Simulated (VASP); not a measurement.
VASP runs on Ge (diamond) share one base input (PBE GGA, plane waves, VASP's PBE PAW potentials (set 64)) and change the settings named in each case.

**POSCAR**
```
Ge
1
    0.0000000000     2.8661570000     2.7448350000
    2.7466390000     0.0000000000     2.7448350000
    2.7466390000     2.8661570000     0.0000000000
Ge
2
Direct
  0.0000000000   0.0000000000   0.0000000000
  0.2434590000   0.2565410000   0.2565410000
```

### INCAR
```
SYSTEM = Ge
PREC = Accurate
ENCUT = 400
EDIFF = 1E-6
NELM = 100
ALGO = Normal
LREAL = .FALSE.
LASPH = .TRUE.
ISMEAR = 0
SIGMA = 0.05
GGA = PE
LMAXMIX = 4
LWAVE = .FALSE.
LCHARG = .FALSE.
ISIF = 2
```

KPOINTS:
```
Automatic
0
gamma
7 7 7
0 0 0
```

POTCAR, in this order: Ge_d (PBE.64 set). Program: vasp_std.

```tsv
change	pressure (GPa)	electronic steps
base run	7.03	11
EDIFF = 1E-2	0.32	8
EDIFF = 1E-3	5.33	9
EDIFF = 1E-4	5.25	9
EDIFF = 1E-5	7.01	11
EDIFF = 1E-8	7.09	15
```

Left out are runs that ran out of time, are held back, or changed the cell or the kind of run, fixed moments of cells without a moment, rows past the twelfth, gaps on odd meshes, pressures of charged cells and columns that move by less than the noise.

The compound is Ge in the diamond structure. The cell was not relaxed at this level, it is distorted from the ideal structure.
